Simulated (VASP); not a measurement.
VASP runs on TiN (rock salt) share one base input (PBE GGA, plane waves, VASP's PBE PAW potentials (set 64)) and change the settings named in each case.

**POSCAR**
```
TiN
1.0
  0.0000000000   2.1200000000   2.1200000000
  2.1200000000   0.0000000000   2.1200000000
  2.1200000000   2.1200000000   0.0000000000
Ti N
1 1
Cart
  0.0000000000   0.0000000000   0.0000000000
  2.1200000000   2.1200000000   2.1200000000
```

**INCAR**
```
# general
SYSTEM  = TiN
PREC    = Accurate
ENCUT   = 520
LREAL   = .FALSE.
LASPH   = .TRUE.

# electronic loop
EDIFF   = 1E-6
NELM    = 100
ALGO    = Normal
LMAXMIX = 4

# smearing
ISMEAR  = 1
SIGMA   = 0.1

# functional
GGA     = PE

# ions
ISIF    = 2

# output
LWAVE   = .FALSE.
LCHARG  = .FALSE.
```

File KPOINTS:
```
Automatic mesh
0
Gamma
13 13 13
0 0 0
```

POTCAR, in this order: Ti_sv N (PBE.64 set). Program: vasp_std.

| change | E(σ→0) (eV/atom) | pressure (GPa) | −TS (eV) |
|---|---|---|---|
| base run | -9.8186 | 1.70 | -0.0007 |
| LDAU = .TRUE., LDAUJ = 0 0, LDAUL = 2 -1, LDAUTYPE = 2, LDAUU = 1.0 0 | -9.4208 | 4.79 | -0.0006 |
| LDAU = .TRUE., LDAUJ = 0 0, LDAUL = 2 -1, LDAUTYPE = 2, LDAUU = 2.0 0 | -9.0280 | 7.87 | -0.0004 |
| LDAU = .TRUE., LDAUJ = 0 0, LDAUL = 2 -1, LDAUTYPE = 2, LDAUU = 3.0 0 | -8.6403 | … | -0.0002 |
| LDAU = .TRUE., LDAUJ = 0 0, LDAUL = 2 -1, LDAUTYPE = 2, LDAUU = 4.0 0 | -8.2577 | … | 0.0000 |
| LDAU = .TRUE., LDAUJ = 0 0, LDAUL = 2 -1, LDAUTYPE = 2, LDAUU = 5.0 0 | -7.8802 | 17.43 | 0.0000 |
| LDAU = .TRUE., LDAUJ = 0 0, LDAUL = 2 -1, LDAUTYPE = 2, LDAUU = 6.0 0 | -7.5082 | 20.68 | 0.0000 |
| LDAU = .TRUE., LDAUJ = 0 0, LDAUL = 2 -1, LDAUTYPE = 2, LDAUU = 8.0 0 | -6.7804 | 27.46 | -0.0001 |
| LDAU = .TRUE., LDAUJ = 0 0, LDAUL = 2 -1, LDAUTYPE = 2, LDAUU = 5.0 0, LMAXMIX = 2 | -7.8802 | 17.42 | 0.0000 |

Problem. Complete the blanks.

Solution. 
- LDAU = .TRUE., LDAUJ = 0 0, LDAUL = 2 -1, LDAUTYPE = 2, LDAUU = 3.0 0, pressure (GPa): 11.02
- LDAU = .TRUE., LDAUJ = 0 0, LDAUL = 2 -1, LDAUTYPE = 2, LDAUU = 4.0 0, pressure (GPa): 14.17

Energies of different potentials or functionals have different zeros.

Left out are runs that ran out of time, are held back, or changed the cell or the kind of run, fixed moments of cells without a moment, rows past the twelfth, gaps on odd meshes, pressures of charged cells and columns that move by less than the noise.

The compound is TiN in the rock salt structure. The cell was not relaxed at this level. The electron count is odd and the run is not spin-polarised, which forces a metal.
